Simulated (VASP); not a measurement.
# CsCu2Cl3 (Cmmm) in VASP: notebook, part 2 of 2

VASP 6.6.1. Earlier steps stand in the parts before.

## (3) Relaxation of cell and atoms, PBEsol

This run uses another cell than the first one, of 26.26 Å³/atom.

INCAR

```
ALGO = Normal
EDIFF = 1E-7
EDIFFG = -0.01
ENCUT = 600
GGA = PS
IBRION = 2
ISIF = 3
ISMEAR = -1
LASPH = True
LCHARG = False
LREAL = False
LWAVE = False
NELM = 100
NSW = 100
PREC = Accurate
SIGMA = 0.03
```

KPOINTS

```
k-points
0
Gamma
  4 4 4
```

POSCAR

```
CsCu2Cl3
1.0
    3.1115694700     -5.2037040700      0.0000000000
    3.1115694700      5.2037040700      0.0000000000
    0.0000000000      0.0000000000      4.8653462300
Cs Cu Cl
1 2 3
Direct
    0.5000000000      0.5000000000      0.0000000000
    0.0000000000      0.5000000000      0.5000000000
    0.5000000000      0.0000000000      0.5000000000
    0.1610669100      0.8389330900      0.0000000000
    0.8389330900      0.1610669100      0.0000000000
    0.0000000000      0.0000000000      0.5000000000
```

Potentials or basis: VASP PAW PBE potentials, release 64 (Cs_sv, Cu, Cl).

Run with:

```console
$ cat potpaw_PBE.64/Cs_sv/POTCAR potpaw_PBE.64/Cu/POTCAR potpaw_PBE.64/Cl/POTCAR > POTCAR
$ mpirun -np 1 vasp_std > vasp.out
```

OUTCAR:

```text
EDIFF = 1E-7
   EDIFFG = -0.01
   ENCUT = 600
   GGA = PS
   IBRION = 2
   ISIF = 3
   ISMEAR = -1
   LASPH = True
   LREAL = False
   NELM = 100
   NSW = 100
   PREC = Accurate

 ion  position               nearest neighbor table
   1  0.500  0.500  0.000-
   2  0.000  0.500  0.500-
   3  0.500  0.000  0.500-
   4  0.161  0.839  0.000-
   5  0.839  0.161  0.000-
   6  0.000  0.000  0.500-

  LATTYP: Found a base centered orthorhombic cell.
 ALAT       =     6.2231389400
 B/A-ratio  =     1.6723727753
 C/A-ratio  =     0.7818154595

  Lattice vectors:

 A1 = (   3.1115694700,  -5.2037040700,   0.0000000000)
 A2 = (   3.1115694700,   5.2037040700,   0.0000000000)
 A3 = (   0.0000000000,   0.0000000000,   4.8653462300)

Analysis of symmetry for initial positions (statically):
=====================================================================
 Subroutine PRICEL returns:
 Original cell was already a primitive cell.

 Routine SETGRP: Setting up the symmetry group for a
 base centered orthorhombic supercell.

 Subroutine GETGRP returns: Found  8 space group operations
 (whereof  8 operations were pure point group operations)
 out of a pool of  8 trial point group operations.

The static configuration has the point symmetry D_2h.

Analysis of symmetry for dynamics (positions and initial velocities):
=====================================================================
 Subroutine PRICEL returns:
 Original cell was already a primitive cell.

 Routine SETGRP: Setting up the symmetry group for a
 base centered orthorhombic supercell.

 Subroutine GETGRP returns: Found  8 space group operations
 (whereof  8 operations were pure point group operations)
 out of a pool of  8 trial point group operations.

The dynamic configuration has the point symmetry D_2h.

 Subroutine INISYM returns: Found  8 space group operations
 (whereof  8 operations are pure point group operations),
 and found     1 'primitive' translations

----------------------------------------------------------------------------------------

                                     Primitive cell

  volume of cell :     157.5563

  direct lattice vectors                    reciprocal lattice vectors
     3.111569470 -5.203704070  0.000000000     0.160690611 -0.096085402  0.000000000
     3.111569470  5.203704070  0.000000000     0.160690611  0.096085402  0.000000000
     0.000000000  0.000000000  4.865346230     0.000000000  0.000000000  0.205535218

  length of vectors
     6.063035594  6.063035594  4.865346230     0.187226807  0.187226807  0.205535218

  position of ions in fractional coordinates (direct lattice)
     0.500000000  0.500000000  0.000000000
     0.000000000  0.500000000  0.500000000
     0.500000000  0.000000000  0.500000000
     0.161066910  0.838933090  0.000000000
     0.838933090  0.161066910  0.000000000
     0.000000000  0.000000000  0.500000000

  ion indices of the primitive-cell ions
   primitive index   ion index
                 1           1
                 2           2
                 3           3
                 4           4
                 5           5
                 6           6

----------------------------------------------------------------------------------------

 KPOINTS: k-points
[... 50 lines left out ...]
   dimension x,y,z NGXF=    96 NGYF=   96 NGZF=   80
   ions per type =               1   2   3
   NGX,Y,Z   is equivalent  to a cutoff of  13.16, 13.16, 13.67 a.u.
   NGXF,Y,Z  is equivalent  to a cutoff of  26.32, 26.32, 27.34 a.u.
 SYSTEM =  unknown system
   PREC   = accura    normal or accurate (medium, high low for compatibility)
   ISTART =      0    job   : 0-new  1-cont  2-samecut
   ICHARG =      2    charge: 1-file 2-atom 10-const
   ISPIN  =      1    spin polarized calculation?
   LNONCOLLINEAR =      F non collinear calculations
   LSORBIT =      F    spin-orbit coupling
   LASPH  =      T    aspherical Exc in radial PAW
   ENCUT  =  600.0 eV  44.10 Ry    6.64 a.u.  12.11 12.11  9.72*2*pi/ulx,y,z
   NELM   =    100;   NELMIN=  2; NELMDL= -5     # of ELM steps
   EDIFF  = 0.1E-06   stopping-criterion for ELM
   LREAL  =      F    real-space projection
   EDIFFG = -.1E-01   stopping-criterion for IOM
   NSW    =    100    number of steps for IOM
   IBRION =      2    ionic relax: 0-MD 1-quasi-New 2-CG
   NFREE  =      1    steps in history (QN), initial steepest desc. (CG)
   ISIF   =      3    stress and relaxation
   ISYM   =      2    0-nonsym 1-usesym 2-fastsym
   POTIM  = 0.5000    time-step for ionic-motion
   TEBEG  =    0.0;   TEEND  =   0.0 temperature during run
   PSTRESS=    0.0 pullay stress
   NELECT =      52.0000    total number of electrons
   NUPDOWN=      -1.0000    fix difference up-down
   EMIN   =  10.00;   EMAX   =-10.00  energy-range for DOS
   EFERMI =   0.00;   METHOD = LEGACY
   ISMEAR =    -1;   SIGMA  =   0.03  broadening in eV -4-tet -1-fermi 0-gaus
   EFERMI_NEDOS =   21; number of points for ismear=-14 and -15
   IALGO  =     38    algorithm
   IMIX   =      4    mixing-type and parameters
     AMIX     =   0.40;   BMIX     =  1.00
     AMIX_MAG =   1.60;   BMIX_MAG =  1.00
  volume/ion in A,a.u.               =      26.26       177.21
  Fermi-wavevector in a.u.,A,eV,Ry     =   1.131351  2.137943 17.414844  1.279955
  Thomas-Fermi vector in A             =   2.268050
   LORBIT       =      0    0 simple, 1 ext, 2 COOP (PROOUT), +10 PAW based schemes
   GGA     = PS    functional components
   LHFCALC =     F    Hartree Fock is set to
   AEXX    =    0.0000 exact exchange contribution
   IVDW    =     0    specifies the selected vdW correction
   LEPSILON=     F    determine dielectric tensor
   LRPA    =     F    only Hartree local field effects (RPA)
 conjugate gradient relaxation of ions
 non-spin polarized calculation
  energy-cutoff  :      600.00
  volume of cell :      157.56
 maximum number of plane-waves:      5296
   NGX = 25   NGY = 25   NGZ = 19

--------------------------------------- Ionic step        1  -------------------------------------------

 number of electron      51.9999998 magnetization

 Free energy of the ion-electron system (eV)
  ---------------------------------------------------
  ext. energy  EPLUGINS =         0.00000000
  ---------------------------------------------------
  free energy    TOTEN  =       -16.21784945 eV

  energy without entropy =      -16.21438884  energy(sigma->0) =      -16.21611915

------------------------ aborting loop because EDIFF is reached ----------------------------------------

  FORCE on cell =-STRESS in cart. coord.  units (eV):
  Direction    XX          YY          ZZ          XY          YZ          ZX
  --------------------------------------------------------------------------------------
  -------------------------------------------------------------------------------------
  Total       -8.4753393     -1.7430002     -2.7040100      0.0000000      0.0000000      0.0000000
  in kB      -86.1850302    -17.7244259    -27.4968559      0.0000000      0.0000000      0.0000000
  external PRESSURE =     -43.8021040 kB  Pullay stress =       0.0000000 kB
[... 101 lines left out ...]
  FREE ENERGIE OF THE ION-ELECTRON SYSTEM (eV)
  ---------------------------------------------------
  free  energy   TOTEN  =       -17.4790815630 eV

  energy  without entropy=      -17.4780696186  energy(sigma->0) =      -17.47857559

 E-fermi :   3.9338     XC(G=0): -10.0888

 val. band max:        3.8893306770   @ k =  -0.2500   0.2500   0.0000
 cond. band min:       3.9437410098   @ k =   0.5000   0.5000   0.0000
 fundamental gap:      0.0544103327
 Fermi energy:         3.9338312507

 k-point     1 :       0.0000    0.0000    0.0000
  band No.  band energies     occupation
      1     -16.8796      2.00000
      2     -12.7192      2.00000
      3     -11.0653      2.00000
      4     -10.1712      2.00000
      5      -4.2963      2.00000
      6      -3.8870      2.00000
[... 703 lines left out ...]
     30       9.8288      0.00000
     31      10.2725      0.00000

[... ionic steps 4 to 51 ...]

--------------------------------------- Ionic step       52  -------------------------------------------

 number of electron      52.0000003 magnetization

------------------------ aborting loop because EDIFF is reached ----------------------------------------
[... 75 lines left out ...]
--------------------------------------- Ionic step       54  -------------------------------------------

 number of electron      52.0000007 magnetization

 Free energy of the ion-electron system (eV)
  ---------------------------------------------------
  ext. energy  EPLUGINS =         0.00000000
  ---------------------------------------------------
  free energy    TOTEN  =       -19.34588736 eV

  energy without entropy =      -19.34587871  energy(sigma->0) =      -19.34588303

 E-fermi :   2.7589     XC(G=0):  -8.9558

 val. band max:        2.5034986839   @ k =   0.5000   0.5000   0.0000
 cond. band min:       2.9871226695   @ k =   0.0000   0.0000   0.0000
 fundamental gap:      0.4836239856
 Fermi energy:         2.7589435115

 k-point     1 :       0.0000    0.0000    0.0000
  band No.  band energies     occupation
      1     -18.4050      2.00000
      2     -14.2791      2.00000
      3     -13.4475      2.00000
      4     -10.8802      2.00000
      5      -5.4483      2.00000
      6      -5.3786      2.00000
[... 736 lines left out ...]
  FREE ENERGIE OF THE ION-ELECTRON SYSTEM (eV)
  ---------------------------------------------------
  free  energy   TOTEN  =       -19.3458873575 eV

  energy  without entropy=      -19.3458787115  energy(sigma->0) =      -19.34588303

 reached required accuracy - stopping structural energy minimisation
```

CONTCAR:

```text
CsCu2Cl3
   1.00000000000000
     2.6145921922190309   -7.8479261169094761    0.0000000000000000
     2.6145921922190309    7.8479261169094761    0.0000000000000000
     0.0000000000000000    0.0000000000000000    3.7003414258076317
  Cs              Cu              Cl
     1     2     3
Direct
     0.5000000000000000    0.5000000000000000    0.0000000000000000
     0.0000000000000000    0.5000000000000000    0.5000000000000000
     0.5000000000000000    0.0000000000000000    0.5000000000000000
     0.1930832835690375    0.8069167164309624    0.0000000000000000
     0.8069167164309623    0.1930832835690375    0.0000000000000000
     0.0000000000000000    0.0000000000000000    0.5000000000000000

  0.00000000E+00  0.00000000E+00  0.00000000E+00
  0.00000000E+00  0.00000000E+00  0.00000000E+00
  0.00000000E+00  0.00000000E+00  0.00000000E+00
  0.00000000E+00  0.00000000E+00  0.00000000E+00
  0.00000000E+00  0.00000000E+00  0.00000000E+00
  0.00000000E+00  0.00000000E+00  0.00000000E+00
```

Run time: 52 min. Hardware: 1 thread of Intel Xeon Platinum 8488C (Sapphire Rapids), shared host; peak memory 0.41 GiB.

What came out:

* Free energy: -19.3459 eV
* Relaxed volume: 25.31 Å³/atom
* Relaxed cell: a = 8.272 Å, b = 8.272 Å, c = 3.700 Å, α = 90.00°, β = 90.00°, γ = 143.15°
* Space group after relaxing (to 0.1 Å): Cmmm (No. 65)
* Energy gained by relaxing: 521.3 meV/atom
* Ionic steps: 54
* Pressure after relaxing: 0.0 GPa
* Largest force after relaxing: 0.004 eV/Å
* Band gap on the k mesh: 0.48 eV (least direct gap 0.52 eV)

Forces in eV/Å, atoms in the order of the input:
```
Cs   0.000  0.000  0.000
Cu   0.000  0.000  0.000
Cu   0.000  0.000  0.000
Cl   0.000  0.004  0.000
Cl   0.000 -0.004  0.000
Cl   0.000  0.000  0.000
```

The path:
```csv
step,energy change (eV),largest force (eV/Å),pressure (GPa),volume (Å³)
1,0.0000,1.6155,-4.38,157.56
3,-1.2612,1.0655,0.97,126.13
5,-1.6378,0.4337,2.60,122.22
7,-1.9443,0.5953,4.47,121.57
9,-2.8205,0.3292,1.35,136.39
11,-2.8863,0.2761,1.74,142.41
13,-2.9258,0.0982,-0.13,146.20
15,-2.9305,0.0572,-0.05,145.46
17,-2.9328,0.0787,0.16,144.48
19,-2.9325,0.1764,1.20,140.08
21,-2.9349,0.1288,0.66,142.25
23,-2.9360,0.1305,0.69,142.06
25,-2.9405,0.1362,0.76,141.32
27,-2.9560,0.0958,1.00,138.35
29,-2.9576,0.0696,1.05,137.65
31,-2.9738,0.1374,0.17,139.03
33,-3.0176,0.2698,-0.21,141.71
35,-3.0180,0.3633,-0.38,142.48
37,-3.0654,0.1843,1.21,141.55
39,-3.0996,0.2464,0.16,149.01
41,-3.1103,0.2179,0.03,149.22
43,-3.1252,0.0572,0.15,149.58
45,-3.1269,0.0177,0.14,150.18
47,-3.1277,0.0080,0.02,151.28
49,-3.1277,0.0084,0.01,151.33
51,-3.1280,0.0117,0.05,151.58
53,-3.1280,0.0018,-0.04,151.99
54,-3.1280,0.0036,-0.02,151.86
```

Final structure:
```
Cs Cu Cl
1.0
     2.61459   -7.84793    0.00000
     2.61459    7.84793    0.00000
     0.00000    0.00000    3.70034
Cs Cu Cl
1 2 3
Direct
  0.50000 0.50000 0.00000
  0.00000 0.50000 0.50000
  0.50000 0.00000 0.50000
  0.19308 0.80692 0.00000
  0.80692 0.19308 0.00000
  0.00000 0.00000 0.50000
```

Caveat: a cell axis changed by over 15 % at a fixed basis, so the end point is rough; the PAW data sets were made with another functional, which shifts forces and pressure a little; spin-orbit coupling is left out, which moves the levels of the heavy elements.
